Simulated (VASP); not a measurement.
Computed with PBE GGA, VASP's PBE PAW potentials (set 64) (plane waves; VASP 6.6.1).

A VASP calculation is set up with these files.

File POSCAR:
```
Mo
1
   -1.5937660000     1.5980120000     1.5751330000
    1.5937660000    -1.5980120000     1.5751330000
    1.5937660000     1.5980120000    -1.5751330000
Mo
1
Direct
  0.0000000000   0.0000000000   0.0000000000
```

### KPOINTS
```
Automatic mesh
0
Gamma
19 19 19
0 0 0
```

### INCAR
```
SYSTEM = Mo
PREC = Accurate
ENCUT = 400
EDIFF = 1E-6
NELM = 100
ALGO = Normal
LREAL = .FALSE.
LASPH = .TRUE.
ISMEAR = 1
SIGMA = 0.1
GGA = PE
LMAXMIX = 4
LWAVE = .FALSE.
LCHARG = .FALSE.
ISIF = 2
```

POTCAR, in this order: Mo_sv (PBE.64 set). Program: vasp_std.

Gaps are read on the run's mesh, which can miss a band edge.

Task: Predict the energy per atom (σ→0), pressure, band gap (on the k-mesh).

Result: 
```json
{
  "energy per atom (σ→0)": "-10.930 eV/atom",
  "band gap (on the k-mesh)": "none (metal, semimetal or under 0.01 eV)",
  "pressure": "-4.46 GPa"
}
```

**OSZICAR**
```
...
DAV:   5    -0.116148252391E+02   -0.12275E-04   -0.12275E-04 25694   0.131E-01    0.138E+01
DAV:   6    -0.110154349828E+02    0.59939E+00   -0.10824E+00 24076   0.125E+01    0.359E+00
DAV:   7    -0.109335290489E+02    0.81906E-01   -0.21857E-01 26256   0.522E+00    0.102E+00
DAV:   8    -0.109295409461E+02    0.39881E-02   -0.42326E-03 23113   0.924E-01    0.188E-01
DAV:   9    -0.109295725608E+02   -0.31615E-04   -0.16983E-04 26038   0.169E-01    0.686E-02
DAV:  10    -0.109295810064E+02   -0.84456E-05   -0.11272E-05 23562   0.420E-02    0.101E-02
DAV:  11    -0.109295811433E+02   -0.13696E-06   -0.66523E-07 16130   0.875E-03
   1 F= -.10929581E+02 E0= -.10929542E+02  d E =-.116146E-03
```

The crystal is bcc Mo with its cell slightly strained from cubic to orthorhombic (Immm). The cell was not relaxed at this level. The run is one of a series of settings (KPOINTS 19×19×19 Γ-centred mesh against the base run), some of them coarse on purpose.
